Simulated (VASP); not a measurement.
# A VASP study of LaCu3Ru4O12 (r2SCAN): structure first, properties next

Wanted: the relaxed cell of LaCu3Ru4O12 and its properties. The steps: relaxing cell and atoms (r2SCAN), second relaxation, single point with fields (r2SCAN), band structure (r2SCAN), density of states (r2SCAN), volume scan with r2SCAN and fit for r2SCAN. The start is a computed cell from the Materials Project.

Program: VASP 6.6.1. Level of theory: r2SCAN, no spin polarisation; plane waves and PAW (La, Cu, Ru_pv, O). Results are calculated unless marked as measured.

Report form: the programs' logs are mostly left out.

**1. The structure**

Before any relaxation, the start is as follows. Symmetry: Im-3, No. 204, cubic system. Conventional cell: a = 7.545 Å, b = 7.545 Å, c = 7.545 Å, α = 90.00°, β = 90.00°, γ = 90.00°. Nearest to La lie 12 O at 2.65 Å. Cu has 4 O at 1.96 Å nearest. Ru has 6 O at 2.02 Å nearest. Nearest to O lie 1 Cu at 1.96 Å and 2 Ru at 2.02 Å and 1 La at 2.65 Å. Farther neighbours and most contacts between anions are not listed.

**2. Relaxing cell and atoms (r2SCAN)**

Properties are meant for the cell that this level of theory prefers, so cell and atoms are relaxed first (ISIF = 3) until forces and stress are small; EDIFFG sets the threshold. r2SCAN adds the kinetic-energy density, costs more than a GGA and is run with LASPH.

Input file INCAR:

```
SYSTEM = LaCu3Ru4O12
PREC = Accurate
ENCUT = 520
EDIFF = 1E-06
NELM = 100
ISMEAR = 0
SIGMA = 0.05
LREAL = .FALSE.
ALGO = Normal
METAGGA = R2SCAN
LASPH = .TRUE.
NBANDS = 106
LORBIT = 11
LWAVE = .FALSE.
LCHARG = .FALSE.
KPAR = 8
IBRION = 2
NSW = 60
ISIF = 3
EDIFFG = -0.01
```

Input file POSCAR:

```
LaCu3Ru4O12
1.0
   -3.7727140000      3.7727140000      3.7727140000
    3.7727140000     -3.7727140000      3.7727140000
    3.7727140000      3.7727140000     -3.7727140000
La Cu Ru O
1 3 4 12
Direct
    0.0000000000      0.0000000000      0.0000000000
    0.0000000000      0.5000000000      0.5000000000
    0.5000000000      0.5000000000      0.0000000000
    0.5000000000      0.0000000000      0.5000000000
    0.5000000000      0.5000000000      0.5000000000
    0.5000000000      0.0000000000      0.0000000000
    0.0000000000      0.0000000000      0.5000000000
    0.0000000000      0.5000000000      0.0000000000
    0.1727290000      0.3061400000      0.4788690000
    0.8665890000      0.1727290000      0.6938600000
    0.3061400000      0.1334110000      0.8272710000
    0.6938600000      0.8665890000      0.1727290000
    0.1334110000      0.8272710000      0.3061400000
    0.8272710000      0.3061400000      0.1334110000
    0.8272710000      0.6938600000      0.5211310000
    0.3061400000      0.4788690000      0.1727290000
    0.1727290000      0.6938600000      0.8665890000
    0.4788690000      0.1727290000      0.3061400000
    0.6938600000      0.5211310000      0.8272710000
    0.5211310000      0.8272710000      0.6938600000
```

Input file KPOINTS:

```
Automatic mesh
0
Gamma
4 4 4
0 0 0
```

PAW data sets: La, Cu, Ru_pv and O (PBE family, release 64).

Started as:

```bash
> mpirun -np 8 vasp_std
```

It took 24 min on 8 MPI ranks of AMD EPYC 7R43, shared host; peak memory 4.1 GiB.

This run has no spin polarisation, although Cu and Ru can carry a moment. The k-mesh is coarse for a metal. The PAW data sets were made with PBE, which is usual practice but a small mismatch for other functionals. Oxides and halides of Cu are often magnetic insulators, and a metal at this level, without U or exact exchange, may be an artefact. The run keeps the 24 symmetry operations of its start, so it cannot find a distortion of lower symmetry.

The steps of the relaxation:

```tsv
step	energy less that of the first step (eV)	largest force (eV/Å)	pressure (GPa)	volume (Å³)
1	0.0000	0.0453	-7.38	214.79
2	0.0871	0.2202	10.63	199.77
3	-0.1682	0.1209	0.01	207.85
4	-0.1682	0.1226	0.13	207.71
5	-0.1741	0.0651	0.16	207.61
6	-0.1764	0.0103	0.16	207.49
7	-0.1763	0.0040	-0.28	207.83
8	-0.1765	0.0075	-0.04	207.64
```

```tsv
conventional cell, symmetrised	before	after	change
a (Å)	7.545	7.461	-1.1 %
b (Å)	7.545	7.461	-1.1 %
c (Å)	7.545	7.461	-1.1 %
volume (Å³/atom)	10.74	10.38	-3.3 %
```

The atoms that moved most (Å, as changes of fractional coordinates times the final cell):

```tsv
atom	dx	dy	dz	length
O12	-0.002	0.000	-0.012	0.012
O10	0.000	-0.012	-0.002	0.012
O17	-0.012	-0.002	0.000	0.012
O11	0.002	0.000	0.012	0.012
O14	0.012	0.002	0.000	0.012
O9	0.012	-0.002	0.000	0.012
O13	0.000	0.012	0.002	0.012
O16	-0.002	0.000	0.012	0.012
```

The relaxed structure:

```xyz
20
Lattice="-3.7303 3.7303 3.7303 3.7303 -3.7303 3.7303 3.7303 3.7303 -3.7303" Properties=species:S:1:pos:R:3 pbc="T T T"
La    0.0000    0.0000    0.0000
Cu    3.7303    0.0000    0.0000
Cu    0.0000    0.0000    3.7303
Cu    0.0000    3.7303    0.0000
Ru    1.8652    1.8652    1.8652
Ru   -1.8652    1.8652    1.8652
Ru    1.8652    1.8652   -1.8652
Ru    1.8652   -1.8652    1.8652
O     2.2960    1.2870    0.0000
O     0.0000    5.1646    1.2870
O     2.4433    3.7303   -1.4343
O     1.2870    0.0000    5.1646
O     3.7303   -1.4343    2.4433
O    -1.4343    2.4433    3.7303
O     1.4343    2.4433    3.7303
O     1.2870    0.0000    2.2960
O     5.1646    1.2870    0.0000
O     0.0000    2.2960    1.2870
O     2.4433    3.7303    1.4343
O     3.7303    1.4343    2.4433
```

This step gave:

- electrons: 172
- bands: 106
- irreducible k-points: 8
- symmetry operations: 24
- free energy (TOTEN): -262.8240 eV
- energy at zero smearing: -262.8082 eV
- Fermi energy: 7.715 eV
- pressure: -0.03523 GPa
- metallic: yes
- SCF cycles over all ionic steps: 101

It ends with a largest force of 0.008 eV/Å and a pressure of -0.04 GPa.

**3. Second relaxation**

The basis stayed that of the start cell while the cell moved. A rerun from the cell reached resets it; the error of the finite cutoff stays.

INCAR is that of step 2.

Input file POSCAR:

```
LaCu3Ru4O12
1.0
   -3.7303279376      3.7303279376      3.7303279376
    3.7303279376     -3.7303279376      3.7303279376
    3.7303279376      3.7303279376     -3.7303279376
La Cu Ru O
1 3 4 12
Direct
    0.0000000000      0.0000000000      0.0000000000
    0.0000000000      0.5000000000      0.5000000000
    0.5000000000      0.5000000000      0.0000000000
    0.5000000000      0.0000000000      0.5000000000
    0.5000000000      0.5000000000      0.5000000000
    0.5000000000      0.0000000000      0.0000000000
    0.0000000000      0.0000000000      0.5000000000
    0.0000000000      0.5000000000      0.0000000000
    0.1725033461      0.3077520111      0.4802553571
    0.8647513350      0.1725033461      0.6922479889
    0.3077520111      0.1352486650      0.8274966539
    0.6922479889      0.8647513350      0.1725033461
    0.1352486650      0.8274966539      0.3077520111
    0.8274966539      0.3077520111      0.1352486650
    0.8274966539      0.6922479889      0.5197446429
    0.3077520111      0.4802553571      0.1725033461
    0.1725033461      0.6922479889      0.8647513350
    0.4802553571      0.1725033461      0.3077520111
    0.6922479889      0.5197446429      0.8274966539
    0.5197446429      0.8274966539      0.6922479889
```

KPOINTS is that of step 2.

Started as:

```bash
> mpirun -np 8 vasp_std
```

It took 4.8 min on 8 MPI ranks; peak memory 3.5 GiB.

Little changed from the start: no atom moved by 0.005 Å and no cell edge by 0.1 %.

This step gave:

```
free energy (TOTEN)             : -262.8121 eV
energy at zero smearing         : -262.7963 eV
pressure                        : -0.002516 GPa
SCF cycles over all ionic steps : 25
```

It ends with a largest force of 0.007 eV/Å and a pressure of 0.00 GPa. The volume moved by under 0.01 %: the run met its threshold at the first step.

**4. Single point with fields (r2SCAN)**

The relaxed cell gets a fresh self-consistent run, on a basis set for its own volume, to fix the density and to check the remaining stress.

Changes to INCAR since step 3:

```diff
@@ -14,7 +14,5 @@
 LWAVE = .FALSE.
-LCHARG = .FALSE.
-KPAR = 8
-IBRION = 2
-NSW = 60
-ISIF = 3
-EDIFFG = -0.01
+LCHARG = .TRUE.
+ISIF = 2
+LELF = .TRUE.
+LVHAR = .TRUE.
```

POSCAR is that of step 3.

KPOINTS is that of step 3.

Started as:

```bash
> mpirun -np 8 vasp_std
```

Wall time 4.7 min (8 MPI ranks); peak memory 1.5 GiB; 37 min of CPU time.

Numbers from this step:

| Item | Value |
| --- | --- |
| SCF cycles | 24 |
| bands | 112 |
| Fermi energy | 7.716 eV |
| pressure | 0.1635 GPa |

Valence electrons inside each PAW sphere by angular momentum. Sphere charges, by row:

```tsv
atom	s (e)	p (e)	d (e)	f (e)	tot (e)
La1	1.983	5.741	0.561	0.232	8.516
Cu2	0.385	0.41	9.131	0	9.927
Cu3	0.385	0.41	9.131	0	9.927
Cu4	0.385	0.41	9.131	0	9.927
Ru5	0.324	6.329	5.804	0	12.46
Ru6	0.324	6.329	5.804	0	12.46
Ru7	0.324	6.329	5.804	0	12.46
Ru8	0.324	6.329	5.804	0	12.46
O9	1.567	3.467	0	0	5.034
O10	1.567	3.467	0	0	5.034
O11	1.567	3.467	0	0	5.034
O12	1.567	3.467	0	0	5.034
O13	1.567	3.467	0	0	5.034
O14	1.567	3.467	0	0	5.034
O15	1.567	3.467	0	0	5.034
O16	1.567	3.467	0	0	5.034
O17	1.567	3.467	0	0	5.034
O18	1.567	3.467	0	0	5.034
O19	1.567	3.467	0	0	5.034
O20	1.567	3.467	0	0	5.034
```

Electrostatic potential energy in the ac plane of the conventional cell at fractional y = 0.000, with atoms of La and Cu and O within 0.2 Å of it. With pseudopotentials it is smooth inside the atoms' cores, unlike the true potential.

Ten even steps from '_' (-58 eV) to '@' (4 eV), each cell a mean:
```
____--##@@@@@@@@**--..::==%%@@@@@@%%**____
__..**%%@@@@@@@@%%++==++##@@@@@@@@%%##--__
++**%%@@@@@@@@@@@@%%%%%%@@@@@@@@@@@@%%##**
%%%%@@@@@@@@@@@@@@@@@@@@@@@@@@@@@@@@@@@@%%
@@@@%%**##@@@@@@@@@@@@@@@@@@@@@@%%**##@@@@
@@@@++....**@@@@@@@@@@@@@@@@@@%%--..::%%@@
@@@@==....**@@@@@@@@@@@@@@@@@@%%::....##@@
%%%%##--==%%@@@@@@@@%%%%@@@@@@@@**--++%%%%
==++%%%%@@@@@@@@%%++==++##@@@@@@@@@@%%##==
..--**@@@@@@@@@@**--..::++%%@@@@@@@@%%==::
..::**@@@@@@@@@@**::....==%%@@@@@@@@%%==..
::==##@@@@@@@@@@##==::--**@@@@@@@@@@%%++--
**##%%####@@@@@@@@##****%%@@@@@@%%####%%**
@@@@++....##@@@@@@@@@@@@@@@@@@@@==..::%%@@
@@@@==....**@@@@@@@@@@@@@@@@@@%%::....##@@
@@@@##----%%@@@@@@@@@@@@@@@@@@@@++::==%%@@
@@@@@@%%%%@@@@@@@@@@@@@@@@@@@@@@@@%%@@@@@@
##%%%%@@@@@@@@@@@@@@@@@@@@@@@@@@@@@@@@%%##
::==##%%@@@@@@@@@@##**##%%@@@@@@@@@@%%**--
____==%%@@@@@@@@##==----**@@@@@@@@%%**..__
____::##@@@@@@@@**::....==%%@@@@@@%%++____
```
Columns run along a (7.5 Å; values clipped at the 3rd and 97th percentile), rows up along c (7.5 Å), edges of the conventional cell, whose origin can differ from the input's. Atoms in or near the plane, at fractional coordinates: La at (0.00, 0.00), Cu at (0.50, 0.00), Cu at (0.00, 0.50), Cu at (0.50, 0.50), O at (0.83, 0.31), O at (0.17, 0.69), O at (0.17, 0.31), O at (0.83, 0.69).

Valence density in the ac plane of the conventional cell at fractional y = 0.000, with atoms of La and Cu and O within 0.2 Å of it. It is the smooth field of the valence electrons, not physical close to the nuclei.

Ten steps, logarithmic in the rise over the least value, from '_' (0 e/Å³) to '@' (15 e/Å³), each cell a mean:
```
--++==::........--##@@%%++::........--++==
++++--..______..::==**++--....____..::==++
==--::....______....::::..________....----
..::::::::..__________________..::::::::..
..::==++++--..______________..::==++++--..
..--**####++::______________..--**####==::
..--**%%%%++::..____....____..==##%%##++::
::--++****==::__....::::..__..--++****==::
**==------::....::==**++--..__..--------++
@@##--::..____..--##@@%%++::____....::++%%
@@%%==....____..==%%@@@@**::______..::**@@
%%**--::::..__..::**%%##==..__....::::==##
==--==++++--..__..::==--::....::==++==----
::--**####++::..__........__..--**####==::
..--**%%%%++::______________..==##%%##++::
..::++****==::______________..--++##**==..
..::--==--::..________________..--==--::..
::::::......______......________....::::::
====--..________..::==--::..______..::--==
==++==::..__....::**%%##==......__..--++++
__====::........==%%@@@@**::........==++--
```
Columns run along a (7.5 Å), rows up along c (7.5 Å), edges of the conventional cell, whose origin can differ from the input's. Atoms in or near the plane, at fractional coordinates: La at (0.00, 0.00), Cu at (0.50, 0.00), Cu at (0.00, 0.50), Cu at (0.50, 0.50), O at (0.83, 0.31), O at (0.17, 0.69), O at (0.17, 0.31), O at (0.83, 0.69).

ELF in the ac plane of the conventional cell at fractional y = 0.000, with atoms of La and Cu and O within 0.2 Å of it. It is the smooth field of the valence electrons, not physical close to the nuclei.

Values, 11 rows by 16 columns, each cell a mean:
```
0.69 0.82 0.45 0.05 0.05 0.08 0.13 0.09 0.07 0.13 0.09 0.06 0.04 0.24 0.77 0.77
0.51 0.35 0.25 0.19 0.07 0.03 0.07 0.12 0.13 0.09 0.04 0.05 0.15 0.23 0.28 0.47
0.14 0.62 0.76 0.72 0.52 0.12 0.02 0.03 0.03 0.02 0.06 0.37 0.69 0.75 0.73 0.28
0.19 0.71 0.67 0.70 0.73 0.19 0.04 0.07 0.07 0.05 0.08 0.56 0.78 0.61 0.77 0.37
0.08 0.26 0.53 0.58 0.34 0.09 0.14 0.11 0.09 0.14 0.09 0.20 0.54 0.57 0.37 0.12
0.01 0.09 0.13 0.12 0.05 0.09 0.17 0.03 0.01 0.12 0.14 0.04 0.10 0.13 0.13 0.02
0.12 0.40 0.67 0.72 0.48 0.10 0.11 0.12 0.11 0.12 0.08 0.32 0.69 0.71 0.53 0.17
0.21 0.74 0.65 0.67 0.73 0.20 0.03 0.05 0.06 0.04 0.08 0.56 0.76 0.58 0.79 0.41
0.12 0.47 0.71 0.66 0.39 0.09 0.02 0.03 0.04 0.03 0.04 0.25 0.60 0.71 0.60 0.22
0.70 0.50 0.18 0.09 0.04 0.04 0.09 0.15 0.16 0.12 0.05 0.03 0.06 0.13 0.39 0.65
0.55 0.83 0.53 0.06 0.06 0.08 0.12 0.05 0.03 0.11 0.10 0.07 0.05 0.29 0.81 0.67
```
Columns run along a (7.5 Å), rows up along c (7.5 Å), edges of the conventional cell, whose origin can differ from the input's. Atoms in or near the plane, at fractional coordinates: La at (0.00, 0.00), Cu at (0.50, 0.00), Cu at (0.00, 0.50), Cu at (0.50, 0.50), O at (0.83, 0.31), O at (0.17, 0.69), O at (0.17, 0.31), O at (0.83, 0.69).

In this run the pressure is 0.16 GPa, small enough to go on.

**5. Band structure (r2SCAN)**

Levels along the symmetry lines show where the bands peak and cross; KPOINTS_OPT computes them in the converged potential.

Changes to INCAR since step 4:

```diff
@@ -11,8 +11,6 @@
 LASPH = .TRUE.
-NBANDS = 106
+NBANDS = 130
 LORBIT = 11
 LWAVE = .FALSE.
-LCHARG = .TRUE.
-ISIF = 2
-LELF = .TRUE.
-LVHAR = .TRUE.
+LCHARG = .FALSE.
+KPAR = 8
```

POSCAR is that of step 4.

KPOINTS is that of step 4.

Input file KPOINTS_OPT:

```
Line mode
12
Line-mode
Reciprocal
  0.00000000   0.00000000   0.00000000 GAMMA
  0.50000000  -0.50000000   0.50000000 H

  0.50000000  -0.50000000   0.50000000 H
  0.00000000   0.00000000   0.50000000 N

  0.00000000   0.00000000   0.50000000 N
  0.00000000   0.00000000   0.00000000 GAMMA

  0.00000000   0.00000000   0.00000000 GAMMA
  0.25000000   0.25000000   0.25000000 P

  0.25000000   0.25000000   0.25000000 P
  0.50000000  -0.50000000   0.50000000 H

  0.25000000   0.25000000   0.25000000 P
  0.00000000   0.00000000   0.50000000 N
```

Started as:

```bash
> mpirun -np 8 vasp_std
```

Run time: 22 min. Hardware: 8 MPI ranks; peak memory 5 GiB; 2.9 h of CPU time.

Spin-orbit coupling is off here; with elements this heavy it splits and shifts levels by tenths of an eV or more.

This step gave:

```
SCF cycles   : 28
bands        : 130
Fermi energy : 7.715 eV
pressure     : 0.007105 GPa
```

The electronic bands at the labelled points (eV, zero at the Fermi level; # counts the bands kept):

```tsv
point	#55	#56	#57	#58	#59	#60	#61	#62
Γ	-0.49	-0.49	0.14	0.14	0.14	0.45	0.45	0.45
0.45 of the way	-0.71	-0.51	-0.12	0.06	0.09	0.34	0.38	0.38
H	-0.20	-0.20	-0.20	-0.07	-0.07	-0.07	0.32	0.32
0.45 of the way	-0.26	-0.23	-0.16	-0.01	-0.01	0.10	0.24	0.28
N	-0.54	-0.48	-0.44	-0.29	0.09	0.12	0.42	0.43
0.45 of the way	-0.46	-0.20	-0.08	-0.04	0.10	0.32	0.43	0.47
Γ	-0.49	-0.49	0.14	0.14	0.14	0.45	0.45	0.45
0.45 of the way	-0.28	-0.28	0.01	0.01	0.01	0.32	0.44	0.49
P	-0.47	-0.47	-0.47	-0.24	-0.24	-0.24	0.50	0.50
0.45 of the way	-0.28	-0.28	-0.18	-0.02	0.01	0.01	0.34	0.35
H	-0.20	-0.20	-0.20	-0.07	-0.07	-0.07	0.32	0.32
jump to P	-0.47	-0.47	-0.47	-0.24	-0.24	-0.24	0.50	0.50
0.45 of the way	-0.50	-0.47	-0.29	-0.28	-0.11	0.04	0.43	0.48
N	-0.54	-0.48	-0.44	-0.29	0.09	0.12	0.42	0.43
```

Of the projections kept (La, Cu, Ru, O), the largest for each band there; the rest of the weight can lie on other orbitals:

```tsv
point	#55	#56	#57	#58	#59	#60	#61	#62
Γ	Ru 0.79	Ru 0.79	Ru 0.63	Ru 0.63	Ru 0.63	Ru 0.50	Ru 0.50	Ru 0.50
H	Cu 0.61	Cu 0.61	Cu 0.61	Ru 0.71	Ru 0.71	Ru 0.71	Ru 0.69	Ru 0.69
N	Ru 0.64	Ru 0.73	Ru 0.75	Ru 0.70	Ru 0.57	Ru 0.73	Ru 0.54	Cu 0.36
Γ	Ru 0.79	Ru 0.79	Ru 0.63	Ru 0.63	Ru 0.63	Ru 0.50	Ru 0.50	Ru 0.50
P	Ru 0.74	Ru 0.74	Ru 0.74	Ru 0.68	Ru 0.68	Ru 0.68	O 0.34	O 0.34
H	Cu 0.61	Cu 0.61	Cu 0.61	Ru 0.71	Ru 0.71	Ru 0.71	Ru 0.69	Ru 0.69
```

There is no gap at this level.

**6. Density of states (r2SCAN)**

A density of states needs more k-points than a total energy; ISMEAR = -5 takes tetrahedra, and LORBIT projects the states on the PAW spheres. The mesh is finer than in the run before.

Changes to INCAR since step 5:

```diff
@@ -5,3 +5,3 @@
 NELM = 100
-ISMEAR = 0
+ISMEAR = -5
 SIGMA = 0.05
@@ -16 +16,2 @@
 KPAR = 8
+NEDOS = 2001
```

POSCAR is that of step 5.

Input file KPOINTS:

```
Automatic mesh
0
Gamma
6 6 6
0 0 0
```

Started as:

```bash
> mpirun -np 8 vasp_std
```

It took 17 min on 8 MPI ranks; peak memory 4.8 GiB; 2.2 h of CPU time.

The DOS at the Fermi level is high for the number of transition-metal atoms. It is one value on this mesh and may be a narrow spike; if it stands, a magnetic instability is possible, which a run without spin can't show. With tetrahedra the forces and stress of a metal are not exact derivatives of the energy.

This step gave:

```yaml
scf_cycles: 29
irreducible_k_points: 18
free_energy_toten: -262.8336 eV
fermi_energy: 7.718 eV
pressure: -0.06860 GPa
dos_at_the_fermi_level: 19.07 states/eV/cell
```

The density of states has structure finer than the step of the table below, so its rows give means over 0.5 eV, whole bins alone (the curve runs from -12.0 to 1.75 eV). Peaks (eV: height): total -3.74: 24.6, -2.56: 51.6, -2.07: 31.8, 0.38: 27.6; Cu d -2.56: 41.7, -2.07: 20.8, 0.48: 6.97; O p -5.51: 9.37, -4.62: 10.7, -3.94: 11.1, -3.74: 13.9; Ru d -1.68: 5.03, -0.21: 11.3, 0.08: 11.4, 0.38: 11.0; Cu s -7.67: 0.522, -5.90: 0.214, -2.07: 1.08, -0.21: 0.172.

States under -12.0 eV and over 1.8 eV are left out. The density of states by energy, zero at the Fermi level; means over each step; 7 of 8 lines; values in states/eV/cell:

```tsv
energy (eV)	total	Cu d	O p	Ru d	Cu s	La d	Ru s
-9.0	0	0	0	0	0	0	0
-8.5	0.164	0.00520	0.0648	0.0301	0.0129	0.00131	2.2e-4
-8.0	5.80	0.154	2.47	1.29	0.227	0.0245	0.159
-7.5	17.3	0.500	7.66	4.29	0.335	0.0574	0.565
-7.0	17.3	1.03	7.73	3.30	0.193	0.0787	0.429
-6.5	14.1	1.69	6.31	2.10	0.128	0.0736	0.168
-6.0	14.8	1.56	6.86	1.84	0.151	0.113	0.186
-5.5	16.4	2.11	7.95	1.54	0.139	0.104	0.204
-5.0	13.3	1.72	6.71	1.11	0.0684	0.0631	0.104
-4.5	14.5	1.66	7.72	1.25	0.0497	0.0540	0.0461
-4.0	15.5	1.69	8.21	1.67	0.0207	0.137	0.0258
-3.5	12.9	1.47	7.07	1.17	0.0103	0.111	0.0323
-3.0	7.85	4.86	1.60	0.479	0.0345	0.0303	0.0110
-2.5	30.0	23.7	3.21	1.05	0.0520	0.0424	0.0824
-2.0	15.6	8.65	2.52	2.58	0.358	0.0627	0.0112
-1.5	8.06	1.77	1.11	4.28	0.0180	0.0134	0.00636
-1.0	9.65	0.979	1.83	5.64	0.0376	0.0180	0.0112
-0.5	11.3	0.370	2.32	7.17	0.0906	0.0544	0.0176
0.0	14.9	1.16	3.66	8.38	0.0466	0.0360	0.0601
0.5	12.5	2.93	3.36	4.82	0.0149	0.0332	0.0697
1.0	0	0	0	0	0	0	0
```

The finer mesh and the other smearing move the Fermi level by +0.00 eV from the 4×4×4 run, a small shift, which tests the Fermi level alone. Of the states within 0.3 eV of the Fermi level, the largest shares in the PAW spheres are Ru d 56 %, O p 25 % and Cu d 8 %. The rest lies in smaller channels or between the spheres.

**7. Volume scan with r2SCAN**

An equation of state needs energies on both sides of the minimum, all on one mesh and cutoff.

Input file INCAR:

```
SYSTEM = LaCu3Ru4O12
PREC = Accurate
ENCUT = 520
EDIFF = 1E-06
NELM = 100
ISMEAR = 0
SIGMA = 0.05
LREAL = .FALSE.
ALGO = Normal
METAGGA = R2SCAN
LASPH = .TRUE.
NBANDS = 106
LORBIT = 11
LWAVE = .FALSE.
LCHARG = .FALSE.
KPAR = 8
ISIF = 2
```

Changes to POSCAR since step 6:

```diff
@@ -2,5 +2,5 @@
 1.0
-   -3.7303279376      3.7303279376      3.7303279376
-    3.7303279376     -3.7303279376      3.7303279376
-    3.7303279376      3.7303279376     -3.7303279376
+   -3.6541774286      3.6541774286      3.6541774286
+    3.6541774286     -3.6541774286      3.6541774286
+    3.6541774286      3.6541774286     -3.6541774286
 La Cu Ru O
```

Input file KPOINTS:

```
Automatic mesh
0
Gamma
4 4 4
0 0 0
```

Started as:

```bash
> mpirun -np 8 vasp_std
```

Wall time 5.2 min (8 MPI ranks); peak memory 3.4 GiB; 41 min of CPU time.

The scan keeps the cell's shape and the fractional positions fixed.

This step gave:

- SCF cycles: 26
- bands: 106
- irreducible k-points: 8
- free energy (TOTEN): -262.1438 eV
- energy at zero smearing: -262.1306 eV
- Fermi energy: 8.705 eV
- pressure: 17.63 GPa

Force by atom:

```tsv
atom	x (eV/Å)	y (eV/Å)	z (eV/Å)	size
La1	0.000	0.000	0.000	0.000
Cu2	0.000	0.000	0.000	0.000
Cu3	0.000	0.000	0.000	0.000
Cu4	0.000	0.000	0.000	0.000
Ru5	0.000	0.000	0.000	0.000
Ru6	0.000	0.000	0.000	0.000
Ru7	0.000	0.000	0.000	0.000
Ru8	0.000	0.000	0.000	0.000
O9	0.165	-0.003	0.000	0.165
O10	0.000	-0.165	-0.003	0.165
O11	0.003	0.000	0.165	0.165
O12	-0.003	0.000	-0.165	0.165
O13	0.000	0.165	0.003	0.165
O14	0.165	0.003	0.000	0.165
O15	-0.165	0.003	0.000	0.165
O16	-0.003	0.000	0.165	0.165
O17	-0.165	-0.003	0.000	0.165
O18	0.000	0.165	-0.003	0.165
O19	0.003	0.000	-0.165	0.165
O20	0.000	-0.165	0.003	0.165
```

The pressure here is 17.63 GPa.

(Part 1 of 2 ends here.)

[Lines on the potential files, build, host, timing and source positions are cut from VASP's logs without a mark.]

[Logs are printed without paths, hosts, clocks, repeated set-up lines and the standing remarks that a program may print on its own settings, such as how far it seeks lower states.]

[Hosts, paths, dates, database ids (printed as entryN), source tags and the programs' standing remarks are cut or masked in the printed files.]

[A measured line is paired with the nearest computed mode of its activity, which favours agreement.]

[In band tables of VASP the shares of atoms and orbitals are scaled to a sum of 1 inside the atoms' spheres.]
